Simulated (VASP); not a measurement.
VASP runs on Ru (hcp) share one base input (PBE GGA, plane waves, VASP's PBE PAW potentials (set 64)) and change the settings named in each case.

**INCAR**
```
ISIF = 2   # forces and stress, cell fixed
SIGMA = 0.1   # width (eV)
EDIFF = 1E-6
LMAXMIX = 4   # l cut-off of mixed one-centre charges
NELM = 100
ALGO = Normal   # blocked Davidson
LASPH = .TRUE.   # aspherical one-centre terms
LCHARG = .FALSE.
LWAVE = .FALSE.
ENCUT = 400
LREAL = .FALSE.
SYSTEM = Ru
GGA = PE   # PBE
ISMEAR = 1
PREC = Accurate
```

### KPOINTS
```
Regular mesh
0
gamma
 14 14 8
0 0 0
```

POSCAR:
```
Ru
1
    1.3423030000    -2.2792460000     0.0000000000
    1.3423030000     2.2792460000     0.0000000000
    0.0000000000     0.0000000000     4.3873910000
Ru
2
Direct
  0.3333330000   0.6666670000   0.2500000000
  0.6910190000   0.3576850000   0.7500000000
```

POTCAR, in this order: Ru_pv (PBE.64 set). Program: vasp_std.

```
change                                                                          E(σ→0) (eV/atom)  pressure (GPa)  −TS (eV)
------------------------------------------------------------------------------  ----------------  --------------  --------
base run                                                                                 -9.1834            7.88   -0.0015
GGA = RE                                                                                 -8.6656           11.08   -0.0016
GGA = PS                                                                                -10.1286           -2.99   -0.0015
IVDW = 11                                                                                -9.7459           -0.23   -0.0015
AGGAC = 0.0, GGA = BO, LUSE_VDW = .TRUE., PARAM1 = 0.1833333333, PARAM2 = 0.22           -5.9471            9.01   -0.0018
GGA = RP                                                                                 -8.5244           12.35   -0.0016
```
 Energies of different potentials or functionals have different zeros.

Left out are runs that ran out of time, are held back, or changed the cell or the kind of run, fixed moments of cells without a moment, rows past the twelfth, gaps on odd meshes, pressures of charged cells and columns that move by less than the noise.

The compound is Ru in the hcp structure. The cell was not relaxed at this level, it is distorted from the ideal structure.
